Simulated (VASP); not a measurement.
OSZICAR of a VASP run on MgSe (rock salt):

**OSZICAR**
```
       N       E                     dE             d eps       ncg     rms          rms(c)
DAV:   1     0.233341643984E+02    0.23334E+02   -0.35722E+03   584   0.780E+02
DAV:   2    -0.684450543551E+01   -0.30179E+02   -0.29285E+02   728   0.986E+01
DAV:   3    -0.773031671179E+01   -0.88581E+00   -0.88581E+00   704   0.238E+01
DAV:   4    -0.773299351880E+01   -0.26768E-02   -0.26768E-02   864   0.151E+00
DAV:   5    -0.773299498899E+01   -0.14702E-05   -0.14702E-05   728   0.298E-02    0.306E+00
DAV:   6    -0.749032600798E+01    0.24267E+00   -0.49415E-01   592   0.337E+00    0.198E+00
DAV:   7    -0.744897685975E+01    0.41349E-01   -0.22348E-01   712   0.242E+00    0.961E-01
DAV:   8    -0.744882783437E+01    0.14903E-03   -0.82294E-03   632   0.675E-01    0.204E-01
DAV:   9    -0.744880403334E+01    0.23801E-04   -0.10341E-04   760   0.820E-02    0.116E-01
DAV:  10    -0.744882388330E+01   -0.19850E-04   -0.12622E-04   728   0.657E-02    0.282E-02
DAV:  11    -0.744881891961E+01    0.49637E-05   -0.20758E-05   664   0.227E-02    0.977E-03
DAV:  12    -0.744881906861E+01   -0.14900E-06   -0.19506E-06   520   0.833E-03
   1 F= -.50241189E+01 E0= -.50241189E+01  d E =-.502412E+01
       N       E                     dE             d eps       ncg     rms          rms(c)
DAV:   1    -0.745161261413E+01   -0.27937E-02   -0.41408E+00   688   0.130E+01    0.267E+00
DAV:   2    -0.729264127774E+01    0.15897E+00   -0.32867E-01   592   0.319E+00    0.880E-01
DAV:   3    -0.726397702886E+01    0.28664E-01   -0.13751E-01   592   0.197E+00    0.605E-01
DAV:   4    -0.726370109875E+01    0.27593E-03   -0.14320E-03   616   0.307E-01    0.280E-01
DAV:   5    -0.726358681613E+01    0.11428E-03   -0.49078E-04   712   0.154E-01    0.375E-02
DAV:   6    -0.726358034892E+01    0.64672E-05   -0.61389E-06   600   0.262E-02    0.227E-02
DAV:   7    -0.726357850914E+01    0.18398E-05   -0.17900E-06   400   0.829E-03    0.131E-03
DAV:   8    -0.726357855278E+01   -0.43647E-07   -0.47888E-08   304   0.205E-03
   2 F= -.50449187E+01 E0= -.50449187E+01  d E =-.207998E-01
       N       E                     dE             d eps       ncg     rms          rms(c)
DAV:   1    -0.737925382113E+01   -0.11568E+00   -0.56964E-01   672   0.461E+00    0.910E-01
DAV:   2    -0.735665734138E+01    0.22596E-01   -0.49110E-02   576   0.124E+00    0.326E-01
DAV:   3    -0.735271543147E+01    0.39419E-02   -0.19768E-02   600   0.741E-01    0.178E-01
DAV:   4    -0.735267467230E+01    0.40759E-04   -0.15285E-04   616   0.104E-01    0.114E-01
DAV:   5    -0.735265004376E+01    0.24629E-04   -0.50915E-05   656   0.601E-02    0.158E-02
DAV:   6    -0.735264994813E+01    0.95634E-07   -0.50660E-07   464   0.637E-03
   3 F= -.50581075E+01 E0= -.50581075E+01  d E =-.339886E-01
```

Task: Which electronic solver shows in the log?

Result: It is blocked Davidson (ALGO = Normal, or the opening steps of other solvers). The INCAR had ALGO = Normal.

Task: Can the final energy be trusted as converged?

Result: The calculation finished and met its thresholds. It stopped with EDIFF = 1E-6, NELM = 100, NSW = 40 and EDIFFG = -0.02 after 3 ionic steps (PBE GGA, plane waves, VASP's PBE PAW potentials (set 64)). Energy and stress use the plane-wave basis of the starting cell.

The compound is MgSe in the rock salt structure. This run relaxes it under an external pressure of 10 GPa. Symmetry was kept, so distortions that lower it aren't found.
